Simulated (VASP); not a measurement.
All values below come from PBE GGA, VASP's PBE PAW potentials (set 64) (plane waves; VASP).

Input for VASP

### KPOINTS
```
Automatic mesh
0
Gamma
1 1 1
0 0 0
```

**POSCAR**
```
Zr32Se64
1
   15.2335669492     0.0000000000     0.0000000000
   -7.6167834748    13.1926570948     0.0000000000
    0.0000000000     0.0000000000    13.6740275828
Zr Se
32 64
Direct
  0.0000000000   0.0000000000   0.0000000000
  0.0000000000   0.0000000000   0.5000000000
  0.0000000000   0.2500000000   0.0000000000
  0.0000000000   0.2500000000   0.5000000000
  0.0000000000   0.5000000000   0.0000000000
  0.0000000000   0.5000000000   0.5000000000
  1.0000000000   0.7500000000   0.0000000000
  1.0000000000   0.7500000000   0.5000000000
  0.2500000000   0.0000000000   0.0000000000
  0.2500000000   0.0000000000   0.5000000000
  0.2500000000   0.2500000000   0.0000000000
  0.2500000000   0.2500000000   0.5000000000
  0.2500000000   0.5000000000   0.0000000000
  0.2500000000   0.5000000000   0.5000000000
  0.2500000000   0.7500000000   0.0000000000
  0.2500000000   0.7500000000   0.5000000000
  0.5000000000   0.0000000000   0.0000000000
  0.5000000000   0.0000000000   0.5000000000
  0.5000000000   0.2500000000   0.0000000000
  0.5000000000   0.2500000000   0.5000000000
  0.5000000000   0.5000000000   0.0000000000
  0.5000000000   0.5000000000   0.5000000000
  0.5000000000   0.7500000000   0.0000000000
  0.5000000000   0.7500000000   0.5000000000
  0.7500000000   0.0000000000   0.0000000000
  0.7500000000   0.0000000000   0.5000000000
  0.7500000000   0.2500000000   0.0000000000
  0.7500000000   0.2500000000   0.5000000000
  0.7500000000   0.5000000000   0.0000000000
  0.7500000000   0.5000000000   0.5000000000
  0.7500000000   0.7500000000   0.0000000000
  0.7500000000   0.7500000000   0.5000000000
  0.1666670000   0.0833330000   0.3779400000
  0.0833330000   0.1666670000   0.1220600000
  0.1666670000   0.0833330000   0.8779400000
  0.0833330000   0.1666670000   0.6220600000
  0.1666670000   0.3333330000   0.3779400000
  0.0833330000   0.4166670000   0.1220600000
  0.1666670000   0.3333330000   0.8779400000
  0.0833330000   0.4166670000   0.6220600000
  0.1666670000   0.5833330000   0.3779400000
  0.0833330000   0.6666670000   0.1220600000
  0.1666670000   0.5833330000   0.8779400000
  0.0833330000   0.6666670000   0.6220600000
  0.1666670000   0.8333330000   0.3779400000
  0.0833330000   0.9166670000   0.1220600000
  0.1666670000   0.8333330000   0.8779400000
  0.0833330000   0.9166670000   0.6220600000
  0.4166670000   0.0833330000   0.3779400000
  0.3333330000   0.1666670000   0.1220600000
  0.4166670000   0.0833330000   0.8779400000
  0.3333330000   0.1666670000   0.6220600000
  0.4166670000   0.3333330000   0.3779400000
  0.3333330000   0.4166670000   0.1220600000
  0.4166670000   0.3333330000   0.8779400000
  0.3333330000   0.4166670000   0.6220600000
  0.4166670000   0.5833330000   0.3779400000
  0.3333330000   0.6666670000   0.1220600000
  0.4166670000   0.5833330000   0.8779400000
  0.3333330000   0.6666670000   0.6220600000
  0.4166670000   0.8333330000   0.3779400000
  0.3333330000   0.9166670000   0.1220600000
  0.4166670000   0.8333330000   0.8779400000
  0.3333330000   0.9166670000   0.6220600000
  0.6666670000   0.0833330000   0.3779400000
  0.5833330000   0.1666670000   0.1220600000
  0.6666670000   0.0833330000   0.8779400000
  0.5833330000   0.1666670000   0.6220600000
  0.6666670000   0.3333330000   0.3779400000
  0.5833330000   0.4166670000   0.1220600000
  0.6666670000   0.3333330000   0.8779400000
  0.5833330000   0.4166670000   0.6220600000
  0.6666670000   0.5833330000   0.3779400000
  0.5833330000   0.6666670000   0.1220600000
  0.6666670000   0.5833330000   0.8779400000
  0.5833330000   0.6666670000   0.6220600000
  0.6666670000   0.8333330000   0.3779400000
  0.5833330000   0.9166670000   0.1220600000
  0.6666670000   0.8333330000   0.8779400000
  0.5833330000   0.9166670000   0.6220600000
  0.9166670000   0.0833330000   0.3779400000
  0.8333330000   0.1666670000   0.1220600000
  0.9166670000   0.0833330000   0.8779400000
  0.8333330000   0.1666670000   0.6220600000
  0.9166670000   0.3333330000   0.3779400000
  0.8333330000   0.4166670000   0.1220600000
  0.9166670000   0.3333330000   0.8779400000
  0.8333330000   0.4166670000   0.6220600000
  0.9166670000   0.5833330000   0.3779400000
  0.8333330000   0.6666670000   0.1220600000
  0.9166670000   0.5833330000   0.8779400000
  0.8333330000   0.6666670000   0.6220600000
  0.9166670000   0.8333330000   0.3779400000
  0.8333330000   0.9166670000   0.1220600000
  0.9166670000   0.8333330000   0.8779400000
  0.8333330000   0.9166670000   0.6220600000
```

### INCAR
```
LASPH = T   ! aspherical one-centre terms
LCHARG = F
IBRION = 2
ALGO = Fast   ! Davidson, then RMM-DIIS
ISIF = 2
NELM = 100   ! most electronic steps
EDIFF = 1E-5   ! SCF stop (eV)
ENCUT = 400   ! plane-wave cut-off (eV)
NSW = 20   ! most ionic steps
SIGMA = 0.05
NELMIN = 4
ISMEAR = 0   ! Gaussian
SYMPREC = 1E-4
EDIFFG = -0.03   ! ionic stop
SYSTEM = Zr32Se64
PREC = Normal
GGA = PE
LREAL = Auto   ! projection in real space or not
LWAVE = T
LMAXMIX = 4   ! l cut-off of mixed one-centre charges
```

POTCAR, in this order: Zr_sv Se (PBE.64 set). Program: vasp_gam.

The resulting files:

OSZICAR:
```
       N       E                     dE             d eps       ncg     rms          rms(c)
DAV:   1     0.911018213402E+04    0.91102E+04   -0.33920E+05   968   0.130E+03
DAV:   2     0.709975352469E+03   -0.84002E+04   -0.80798E+04  1396   0.374E+02
DAV:   3    -0.580939332671E+03   -0.12909E+04   -0.12486E+04  1192   0.135E+02
DAV:   4    -0.671598890308E+03   -0.90660E+02   -0.90190E+02  1304   0.343E+01
DAV:   5    -0.681416569825E+03   -0.98177E+01   -0.98125E+01  1528   0.841E+00    0.671E+01
RMM:   6    -0.620327830816E+03    0.61089E+02   -0.23251E+02  1108   0.141E+01    0.270E+01
RMM:   7    -0.622700548459E+03   -0.23727E+01   -0.72500E+01  1252   0.719E+00    0.118E+01
RMM:   8    -0.625938746430E+03   -0.32382E+01   -0.40008E+01  1085   0.633E+00    0.120E+01
RMM:   9    -0.620648011906E+03    0.52907E+01   -0.13968E+01  1074   0.443E+00    0.249E+00
RMM:  10    -0.621198827695E+03   -0.55082E+00   -0.68068E+00  1310   0.182E+00    0.297E+00
RMM:  11    -0.621172818369E+03    0.26009E-01   -0.94737E-01  1235   0.101E+00    0.966E-01
RMM:  12    -0.621211218823E+03   -0.38400E-01   -0.41506E-01  1355   0.541E-01    0.913E-01
RMM:  13    -0.621220543338E+03   -0.93245E-02   -0.12440E-01  1486   0.290E-01    0.605E-01
RMM:  14    -0.621220097140E+03    0.44620E-03   -0.62929E-02  1385   0.240E-01    0.454E-01
RMM:  15    -0.621221129400E+03   -0.10323E-02   -0.29361E-02  1422   0.156E-01    0.151E-01
RMM:  16    -0.621222712024E+03   -0.15826E-02   -0.13016E-02  1488   0.109E-01    0.134E-01
RMM:  17    -0.621223259348E+03   -0.54732E-03   -0.49341E-03  1520   0.620E-02    0.127E-01
RMM:  18    -0.621223087492E+03    0.17186E-03   -0.25995E-03  1428   0.401E-02    0.683E-02
RMM:  19    -0.621223113900E+03   -0.26408E-04   -0.16114E-03  1454   0.366E-02    0.413E-02
RMM:  20    -0.621223175282E+03   -0.61381E-04   -0.76720E-04  1384   0.224E-02    0.339E-02
RMM:  21    -0.621223202295E+03   -0.27013E-04   -0.25656E-04  1200   0.146E-02    0.261E-02
RMM:  22    -0.621223219762E+03   -0.17467E-04   -0.12132E-04   985   0.106E-02    0.159E-02
RMM:  23    -0.621223222827E+03   -0.30660E-05   -0.55080E-05   880   0.779E-03
   1 F= -.62122322E+03 E0= -.62121504E+03  d E =-.621223E+03
       N       E                     dE             d eps       ncg     rms          rms(c)
DAV:   1    -0.622611551548E+03   -0.13883E+01   -0.99856E+01  1008   0.932E+00    0.613E+00
RMM:   2    -0.622967241594E+03   -0.35569E+00   -0.42328E+00   969   0.199E+00    0.162E+00
RMM:   3    -0.623021386364E+03   -0.54145E-01   -0.62155E-01  1097   0.787E-01    0.143E+00
RMM:   4    -0.623024337386E+03   -0.29510E-02   -0.13752E-01  1055   0.348E-01    0.248E-01
RMM:   5    -0.623024980632E+03   -0.64325E-03   -0.45797E-02  1141   0.172E-01    0.280E-01
RMM:   6    -0.623026429622E+03   -0.14490E-02   -0.15272E-02  1272   0.830E-02    0.208E-01
RMM:   7    -0.623026732851E+03   -0.30323E-03   -0.42586E-03  1319   0.482E-02    0.212E-01
RMM:   8    -0.623026826970E+03   -0.94119E-04   -0.14790E-03  1260   0.354E-02    0.114E-01
RMM:   9    -0.623026941640E+03   -0.11467E-03   -0.81956E-04  1153   0.259E-02    0.366E-02
RMM:  10    -0.623026941933E+03   -0.29358E-06   -0.23398E-04   958   0.144E-02    0.204E-02
RMM:  11    -0.623026955117E+03   -0.13184E-04   -0.14150E-04   914   0.792E-03    0.240E-02
RMM:  12    -0.623026965613E+03   -0.10496E-04   -0.40116E-05   789   0.774E-03    0.580E-03
RMM:  13    -0.623026967401E+03   -0.17879E-05   -0.12189E-05   670   0.418E-03
   2 F= -.62302697E+03 E0= -.62302686E+03  d E =-.180374E+01
       N       E                     dE             d eps       ncg     rms          rms(c)
DAV:   1    -0.623429486506E+03   -0.40252E+00   -0.94097E+01   944   0.907E+00    0.605E+00
RMM:   2    -0.623752538400E+03   -0.32305E+00   -0.39019E+00   965   0.193E+00    0.169E+00
RMM:   3    -0.623801720234E+03   -0.49182E-01   -0.57535E-01  1080   0.759E-01    0.144E+00
RMM:   4    -0.623804875333E+03   -0.31551E-02   -0.12505E-01  1060   0.334E-01    0.259E-01
RMM:   5    -0.623805870600E+03   -0.99527E-03   -0.38869E-02  1182   0.161E-01    0.269E-01
RMM:   6    -0.623807035261E+03   -0.11647E-02   -0.12436E-02  1204   0.749E-02    0.213E-01
RMM:   7    -0.623807344718E+03   -0.30946E-03   -0.34291E-03  1142   0.381E-02    0.234E-01
RMM:   8    -0.623807526828E+03   -0.18211E-03   -0.16469E-03  1088   0.233E-02    0.216E-01
RMM:   9    -0.623813351225E+03   -0.58244E-02   -0.19722E-02  1568   0.173E-01    0.931E-01
RMM:  10    -0.623808429830E+03    0.49214E-02   -0.44238E-02  1591   0.287E-01    0.357E-01
RMM:  11    -0.623807507213E+03    0.92262E-03   -0.20848E-03  1007   0.762E-02    0.446E-02
RMM:  12    -0.623807469348E+03    0.37866E-04   -0.44025E-04  1055   0.337E-02    0.314E-02
RMM:  13    -0.623807474777E+03   -0.54295E-05   -0.10094E-04   995   0.133E-02    0.466E-02
RMM:  14    -0.623807483533E+03   -0.87559E-05   -0.58854E-05   876   0.106E-02
   3 F= -.62380748E+03 E0= -.62380748E+03  d E =-.258426E+01
       N       E                     dE             d eps       ncg     rms          rms(c)
DAV:   1    -0.623819020709E+03   -0.11546E-01   -0.97833E+00  1064   0.293E+00    0.186E+00
RMM:   2    -0.623852661617E+03   -0.33641E-01   -0.40307E-01   965   0.622E-01    0.576E-01
RMM:   3    -0.623857782699E+03   -0.51211E-02   -0.60029E-02  1077   0.245E-01    0.439E-01
RMM:   4    -0.623858244952E+03   -0.46225E-03   -0.11959E-02  1072   0.104E-01    0.444E-02
RMM:   5    -0.623858418864E+03   -0.17391E-03   -0.35901E-03  1070   0.481E-02    0.805E-02
RMM:   6    -0.623858516277E+03   -0.97413E-04   -0.99715E-04  1109   0.227E-02    0.549E-02
RMM:   7    -0.623858544098E+03   -0.27821E-04   -0.35579E-04  1023   0.150E-02    0.617E-02
RMM:   8    -0.623858564453E+03   -0.20355E-04   -0.14180E-04   930   0.133E-02    0.853E-03
RMM:   9    -0.623858574209E+03   -0.97562E-05   -0.77404E-05   786   0.664E-03
   4 F= -.62385857E+03 E0= -.62385857E+03  d E =-.263535E+01
```

File OUTCAR:
```
------------------------ aborting loop because EDIFF is reached ----------------------------------------
  FORCE on cell =-STRESS in cart. coord.  units (eV):
  Direction    XX          YY          ZZ          XY          YZ          ZX
  --------------------------------------------------------------------------------------
  Total       10.4375412     10.4375430      2.0646355     -0.0000000     -0.0000000      0.0000000
  in kB        6.0852504      6.0852514      1.2037149     -0.0000000     -0.0000000      0.0000000
  external PRESSURE =       4.4580722 kB  Pullay stress =       0.0000000 kB
  volume of cell :     2748.09
      direct lattice vectors                 reciprocal lattice vectors
    15.233566949  0.000000000  0.000000000     0.065644508  0.037899871  0.000000000
    -7.616783475 13.192657095  0.000000000     0.000000000  0.075799742  0.000000000
     0.000000000  0.000000000 13.674027583     0.000000000  0.000000000  0.073131343
  FREE ENERGIE OF THE ION-ELECTRON SYSTEM (eV)
  ---------------------------------------------------
  free  energy   TOTEN  =      -623.8585742089 eV

  energy  without entropy=     -623.8585741913  energy(sigma->0) =     -623.85857420

 reached required accuracy - stopping structural energy minimisation
```
(Selected blocks of OUTCAR.)

CONTCAR:
```
Zr32Se64
   1.00000000000000
    15.2335669492000001    0.0000000000000000    0.0000000000000000
    -7.6167834748000001   13.1926570947999995    0.0000000000000000
     0.0000000000000000    0.0000000000000000   13.6740275828000009
  Zr              Se
    32    64
Direct
     0.0000000000000000    0.0000000000000000    0.0000000000000000
     0.0000000000000000    0.0000000000000000    0.5000000000000000
     0.0000000000000000    0.2500000000000000    0.0000000000000000
     0.0000000000000000    0.2500000000000000    0.5000000000000000
     0.0000000000000000    0.5000000000000000    1.0000000000000000
     0.0000000000000000    0.5000000000000000    0.5000000000000000
     0.0000000000000000    0.7500000000000000    0.0000000000000000
     0.0000000000000000    0.7500000000000000    0.5000000000000000
     0.2500000000000000    0.0000000000000000    0.0000000000000000
     0.2500000000000000    0.0000000000000000    0.5000000000000000
     0.2500000000000000    0.2500000000000000    0.0000000000000000
     0.2500000000000000    0.2500000000000000    0.5000000000000000
     0.2500000000000000    0.5000000000000000    1.0000000000000000
     0.2500000000000000    0.5000000000000000    0.5000000000000000
     0.2500000000000000    0.7500000000000000    1.0000000000000000
     0.2500000000000000    0.7500000000000000    0.5000000000000000
     0.5000000000000000    0.0000000000000000    1.0000000000000000
     0.5000000000000000    0.0000000000000000    0.5000000000000000
     0.5000000000000000    0.2500000000000000    0.0000000000000000
     0.5000000000000000    0.2500000000000000    0.5000000000000000
     0.5000000000000000    0.5000000000000000    0.0000000000000000
     0.5000000000000000    0.5000000000000000    0.5000000000000000
     0.5000000000000000    0.7500000000000000    1.0000000000000000
     0.5000000000000000    0.7500000000000000    0.5000000000000000
     0.7500000000000000    0.0000000000000000    0.0000000000000000
     0.7500000000000000    0.0000000000000000    0.5000000000000000
     0.7500000000000000    0.2500000000000000    0.0000000000000000
     0.7500000000000000    0.2500000000000000    0.5000000000000000
     0.7500000000000000    0.5000000000000000    0.0000000000000000
     0.7500000000000000    0.5000000000000000    0.5000000000000000
     0.7500000000000000    0.7500000000000000    1.0000000000000000
     0.7500000000000000    0.7500000000000000    0.5000000000000000
     0.1666669999999968    0.0833330000000032    0.3848559740586961
     0.0833330000000032    0.1666669999999968    0.1151440259413039
     0.1666669999999968    0.0833330000000032    0.8848559740586962
     0.0833330000000032    0.1666669999999968    0.6151440259413038
     0.1666669999999968    0.3333330000000032    0.3848559740586961
     0.0833330000000032    0.4166669999999968    0.1151440259413039
     0.1666669999999968    0.3333330000000032    0.8848559740586962
     0.0833330000000032    0.4166669999999968    0.6151440259413038
     0.1666669999999968    0.5833330000000032    0.3848559740586961
     0.0833330000000032    0.6666669999999968    0.1151440259413039
     0.1666669999999968    0.5833330000000032    0.8848559740586962
     0.0833330000000032    0.6666669999999968    0.6151440259413038
     0.1666669999999968    0.8333330000000032    0.3848559740586961
     0.0833330000000032    0.9166669999999968    0.1151440259413039
     0.1666669999999968    0.8333330000000032    0.8848559740586962
     0.0833330000000032    0.9166669999999968    0.6151440259413038
     0.4166669999999968    0.0833330000000032    0.3848559740586961
     0.3333330000000032    0.1666669999999968    0.1151440259413039
     0.4166669999999968    0.0833330000000032    0.8848559740586962
     0.3333330000000032    0.1666669999999968    0.6151440259413038
     0.4166669999999968    0.3333330000000032    0.3848559740586961
     0.3333330000000032    0.4166669999999968    0.1151440259413039
     0.4166669999999968    0.3333330000000032    0.8848559740586962
     0.3333330000000032    0.4166669999999968    0.6151440259413038
     0.4166669999999968    0.5833330000000032    0.3848559740586961
     0.3333330000000032    0.6666669999999968    0.1151440259413039
     0.4166669999999968    0.5833330000000032    0.8848559740586962
     0.3333330000000032    0.6666669999999968    0.6151440259413038
     0.4166669999999968    0.8333330000000032    0.3848559740586961
     0.3333330000000032    0.9166669999999968    0.1151440259413039
     0.4166669999999968    0.8333330000000032    0.8848559740586962
     0.3333330000000032    0.9166669999999968    0.6151440259413038
     0.6666669999999968    0.0833330000000032    0.3848559740586961
     0.5833330000000032    0.1666669999999968    0.1151440259413039
     0.6666669999999968    0.0833330000000032    0.8848559740586962
     0.5833330000000032    0.1666669999999968    0.6151440259413038
     0.6666669999999968    0.3333330000000032    0.3848559740586961
     0.5833330000000032    0.4166669999999968    0.1151440259413039
     0.6666669999999968    0.3333330000000032    0.8848559740586962
     0.5833330000000032    0.4166669999999968    0.6151440259413038
     0.6666669999999968    0.5833330000000032    0.3848559740586961
     0.5833330000000032    0.6666669999999968    0.1151440259413039
     0.6666669999999968    0.5833330000000032    0.8848559740586962
     0.5833330000000032    0.6666669999999968    0.6151440259413038
     0.6666669999999968    0.8333330000000032    0.3848559740586961
     0.5833330000000032    0.9166669999999968    0.1151440259413039
     0.6666669999999968    0.8333330000000032    0.8848559740586962
     0.5833330000000032    0.9166669999999968    0.6151440259413038
     0.9166669999999968    0.0833330000000032    0.3848559740586961
     0.8333330000000032    0.1666669999999968    0.1151440259413039
     0.9166669999999968    0.0833330000000032    0.8848559740586962
     0.8333330000000032    0.1666669999999968    0.6151440259413038
     0.9166669999999968    0.3333330000000032    0.3848559740586961
     0.8333330000000032    0.4166669999999968    0.1151440259413039
     0.9166669999999968    0.3333330000000032    0.8848559740586962
     0.8333330000000032    0.4166669999999968    0.6151440259413038
     0.9166669999999968    0.5833330000000032    0.3848559740586961
     0.8333330000000032    0.6666669999999968    0.1151440259413039
     0.9166669999999968    0.5833330000000032    0.8848559740586962
     0.8333330000000032    0.6666669999999968    0.6151440259413038
     0.9166669999999968    0.8333330000000032    0.3848559740586961
     0.8333330000000032    0.9166669999999968    0.1151440259413039
     0.9166669999999968    0.8333330000000032    0.8848559740586962
     0.8333330000000032    0.9166669999999968    0.6151440259413038
```

The supercell is sampled at Γ alone, which is coarse: total energies, pressure and levels can be off, energies of defects by several tenths of an eV.

The cell is a supercell, built from a database entry that may be metastable or hypothetical.
